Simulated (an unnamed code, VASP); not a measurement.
# SiC in two plane-wave programs, part 2 of 2

One calculation is typed for both programs; each brings its own data sets. How far apart do they land? The cell is taken from a series of runs on this material, whose earlier steps may have relaxed, scaled, displaced or heated it; both programs get it as it stands.

VASP 6.6.1 and the unnamed code.

So far. Step 2 (unnamed code: single point, HSE06): The run ends at a pressure of 1.85 GPa.

## (3) VASP: single point, HSE06

Level of this step: HSE06; plane waves and PAW (Si, C) (VASP).

The same cell, functional, mesh and smearing now go to VASP, with its own data sets.

Lines of VASP's logs that name or quote its potential files are left out.

The run reads the wave functions of an earlier VASP run, which isn't shown here.

INCAR

```
SYSTEM = SiC
PREC = Accurate
ENCUT = 520
EDIFF = 1E-06
NELM = 100
ISMEAR = -1
SIGMA = 0.02
LREAL = .FALSE.
ALGO = Normal
LHFCALC = .TRUE.
AEXX = 0.25
GGA = PE
HFSCREEN = 0.208
LASPH = .TRUE.
NBANDS = 14
PRECFOCK = Fast
LORBIT = 11
LWAVE = .FALSE.
LCHARG = .FALSE.
KPAR = 8
ISIF = 2
```

POSCAR

```
SiC
1.0
    3.0498910200      0.0000000000      0.0000000000
    0.0000000000      3.0498910200      0.0000000000
    0.0000000000      0.0000000000      4.3871258914
Si C
2 2
Direct
    0.0000000000      0.0000000000      0.0000000000
    0.5000000000      0.5000000000      0.5000000000
    0.5000000000      0.0000000000      0.7500000000
    0.0000000000      0.5000000000      0.2500000000
```

KPOINTS

```
Automatic mesh
0
Gamma
6 6 4
0 0 0
```

Potentials, in the order of the species: Si and C (PBE family, release 64).

Run with:

```sh
$ mpirun -np 8 vasp_std
```

Numbers of over 12 decimals in the logs are rounded to 6 here.

Output:

```text
[banner, memory and clock lines left out]
running    8 mpi-ranks, on    1 nodes
 distrk:  each k-point on    1 cores,    8 groups
 distr:  one band on    1 cores,    1 groups

 POSCAR found type information on POSCAR SiC
 POSCAR found :  2 types and       4 ions
|                                                                             |
|           W    W    AA    RRRRR   N    N  II  N    N   GGGG   !!!           |
|           W    W   A  A   R    R  NN   N  II  NN   N  G    G  !!!           |
|           W    W  A    A  R    R  N N  N  II  N N  N  G       !!!           |
|           W WW W  AAAAAA  RRRRR   N  N N  II  N  N N  G  GGG   !            |
|           WW  WW  A    A  R   R   N   NN  II  N   NN  G    G                |
|           W    W  A    A  R    R  N    N  II  N    N   GGGG   !!!           |
|                                                                             |
|     For optimal performance we recommend to set                             |
|       NCORE = 2 up to number-of-cores-per-socket                            |
|     NCORE specifies how many cores store one orbital (NPAR=cpu/NCORE).      |
|     This setting can greatly improve the performance of VASP for DFT.       |
|     The default, NCORE=1 might be grossly inefficient on modern             |
|     multi-core architectures or massively parallel machines. Do your        |
|     Unfortunately you need to use the default for GW and RPA                |
|     calculations (for HF NCORE is supported but not extensively tested      |
|     yet).                                                                   |
|                                                                             |

 LDA part: xc-table for (Slater+PW92), standard interpolation
 found WAVECAR, reading the header
 POSCAR, INCAR and KPOINTS ok, starting setup
 FFT: planning ... GRIDC
 FFT: planning ... GRID_SOFT
 FFT: planning ... GRID
 reading WAVECAR
 the WAVECAR file was read successfully
 initial charge from wavefunction
 entering main loop
       N       E                     dE             d eps       ncg     rms          rms(c)
DAV:   1    -0.348322390075E+02   -0.34832E+02   -0.55322E-01   852   0.571E+00    0.393E+00
DAV:   2    -0.348359935930E+02   -0.37546E-02   -0.14591E-02  1056   0.909E-01    0.270E+00
DAV:   3    -0.348349250961E+02    0.10685E-02   -0.40745E-04  1050   0.162E-01    0.158E+00
DAV:   4    -0.348345563645E+02    0.36873E-03   -0.14702E-04  1032   0.843E-02    0.908E-01
DAV:   5    -0.348344422656E+02    0.11410E-03   -0.43430E-05  1020   0.467E-02    0.515E-01
DAV:   6    -0.348344039728E+02    0.38293E-04   -0.12531E-05  1020   0.273E-02    0.291E-01
DAV:   7    -0.348343923138E+02    0.11659E-04   -0.38293E-06  1014   0.159E-02    0.167E-01
DAV:   8    -0.348343883774E+02    0.39363E-05   -0.12088E-06   630   0.933E-03    0.961E-02
DAV:   9    -0.348343871926E+02    0.11849E-05   -0.57350E-07   540   0.690E-03    0.540E-02
DAV:  10    -0.348343868848E+02    0.30775E-06   -0.14824E-07   510   0.352E-03
   1 F= -.34834387E+02 E0= -.34834387E+02  d E =-.167025E-12
```

Parts of OUTCAR (step 3):

```text
ion  position               nearest neighbor table
   1  0.000  0.000  0.000-   3 1.88   4 1.88   4 1.88   3 1.88   2 3.08   2 3.08   2 3.08   2 3.08
                             2 3.08   2 3.08   2 3.08   2 3.08
   2  0.500  0.500  0.500-   3 1.88   4 1.88   3 1.88   4 1.88   1 3.08   1 3.08   1 3.08   1 3.08
                             1 3.08   1 3.08   1 3.08   1 3.08
   3  0.500  0.000  0.750-   1 1.88   2 1.88   2 1.88   1 1.88
   4  0.000  0.500  0.250-   1 1.88   2 1.88   1 1.88   2 1.88

  LATTYP: Found a simple tetragonal cell.
 ALAT       =     3.0498910200
 C/A-ratio  =     1.4384533292

 Subroutine GETGRP returns: Found  8 space group operations
 (whereof  8 operations were pure point group operations)

The static configuration has the point symmetry D_2d.

 Found     30 irreducible k-points:

   k-points           NKPTS =     30   k-points in BZ     NKDIM =    144   number of bands    NBANDS=     14

   dimension x,y,z NGX =    24 NGY =   24 NGZ =   36
   dimension x,y,z NGXF=    48 NGYF=   48 NGZF=   72

   ENCUT  =  520.0 eV  38.22 Ry    6.18 a.u.   5.67  5.67  8.16*2*pi/ulx,y,z

   NELECT =      16.0000    total number of electrons

 k-points in reciprocal lattice and weights: Automatic mesh
   0.00000000  0.00000000  0.00000000       0.007
   0.16666667  0.00000000  0.00000000       0.028
   0.33333333  0.00000000  0.00000000       0.028
   0.50000000  0.00000000  0.00000000       0.014
   0.16666667  0.16666667  0.00000000       0.028
   0.33333333  0.16666667  0.00000000       0.056
   0.50000000  0.16666667  0.00000000       0.028
   0.33333333  0.33333333  0.00000000       0.028
   0.50000000  0.33333333  0.00000000       0.028
[...]
0.50000000  0.33333333  0.50000000       0.028
   0.50000000  0.50000000  0.50000000       0.007

  exchange ACFDT corr.  =         0.00000000  see jH, gK, PRB 81, 115126

 average (electrostatic) potential at core
       1 -76.5189       2 -76.5189       3 -40.7458       4 -40.7458

 E-fermi :   8.1973

 k-point     1 :       0.0000    0.0000    0.0000
  band No.  band energies     occupation
    ...
      4       4.2502      2.00000
      5       4.2502      2.00000
      6       7.5664      2.00000
      7       7.6875      2.00000
      8       7.6875      2.00000
      9       9.9813      0.00000
     10      13.2784      0.00000
     11      15.3542      0.00000
     12      16.3242      0.00000
     13      16.3242      0.00000
    ...

 k-point     2 :       0.1667    0.0000    0.0000
  band No.  band energies     occupation
    ...
      4       2.4998      2.00000
      5       4.5520      2.00000
      6       6.0570      2.00000
      7       6.8009      2.00000
      8       7.6501      2.00000
      9      11.1680      0.00000
     10      15.1350      0.00000
     11      15.8058      0.00000
     12      16.3500      0.00000
     13      16.5891      0.00000
    ...

 k-point     3 :       0.3333    0.0000    0.0000
  band No.  band energies     occupation
    ...
      4       1.3532      2.00000
      5       3.3103      2.00000
      6       4.9017      2.00000
      7       5.3830      2.00000
      8       7.3277      2.00000
      9      12.6923      0.00000
     10      16.0948      0.00000
     11      16.7445      0.00000
     12      17.2363      0.00000
     13      18.0307      0.00000
    ...

  Total        0.7957617      0.7957617     -0.4966473      0.0000000      0.0000000     -0.0000000
  in kB       31.2424333     31.2424333    -19.4988930      0.0000000      0.0000000     -0.0000000
  external PRESSURE =      14.3286579 kB  Pullay stress =       0.0000000 kB

  energy-cutoff  :      520.00
  volume of cell :       40.81
      direct lattice vectors                 reciprocal lattice vectors
     3.049891020  0.000000000  0.000000000     0.327880568  0.000000000  0.000000000
     0.000000000  3.049891020  0.000000000     0.000000000  0.327880568  0.000000000
     0.000000000  0.000000000  4.387125891     0.000000000  0.000000000  0.227939664

 POSITION                                       TOTAL-FORCE (eV/Angst)
 -----------------------------------------------------------------------------------
      0.00000      0.00000      0.00000        -0.000000     -0.000000      0.000000
      1.52495      1.52495      2.19356         0.000000      0.000000      0.000000
      1.52495      0.00000      3.29034        -0.000000     -0.000000     -0.000000
      0.00000      1.52495      1.09678        -0.000000     -0.000000     -0.000000
 -----------------------------------------------------------------------------------
    total drift:                               -0.000003     -0.000002     -0.000000

  FREE ENERGIE OF THE ION-ELECTRON SYSTEM (eV)
  ---------------------------------------------------
  free  energy   TOTEN  =       -34.8343868848 eV

  energy  without entropy=      -34.8343868848  energy(sigma->0) =      -34.83438688

 total charge
# of ion       s       p       d       tot
------------------------------------------
    1        0.719   0.997   0.000   1.716
    2        0.719   0.997   0.000   1.716
    3        0.841   1.725   0.000   2.565
    4        0.841   1.725   0.000   2.565
--------------------------------------------------
tot          3.119   5.442   0.000   8.561

[... 3 further parts left out ...]
```

The run ends at a pressure of 1.43 GPa.

## (4) Comparison

Known differences besides the potentials themselves: exact exchange at q = 0 is treated differently, which shows on coarse meshes; VASP keeps PBE cores, the unnamed code makes them for the functional; the cutoff is 600 eV in the unnamed code and 520 eV in VASP; VASP takes a coarser grid for exact exchange (PRECFOCK = Fast). Total energies have different zeros and are not compared.

Compared:

```
              quantity  unnamed  VASP  difference
        pressure (GPa)    1.85   1.43       +0.41
gap on the k mesh (eV)   2.126  2.128      -0.003
```

A gap on the mesh is an upper bound, since the band edges may lie between its points.

## (5) What came out

| Property | Result |
| --- | --- |
| difference in gap on the k mesh (single point, HSE06) | -0.0025 eV |

The difference in gap on the k mesh is -0.0025 eV (single point, HSE06), within the 0.08 eV picked in this series as the mark of a large difference. Such differences can come from data sets, numerical settings and the points named under the comparisons, not from the functional's error against experiment.

[Lines on the potential files, build, host, timing and source positions are cut from VASP's logs without a mark.]

[Logs are printed without paths, hosts, clocks, repeated set-up lines and the standing remarks that a program may print on its own settings, such as how far it seeks lower states.]

[Hosts, paths, dates, database ids (printed as entryN), source tags and the programs' standing remarks are cut or masked in the printed files.]

[VASP runs that did not converge can be left out without a line of their own.]
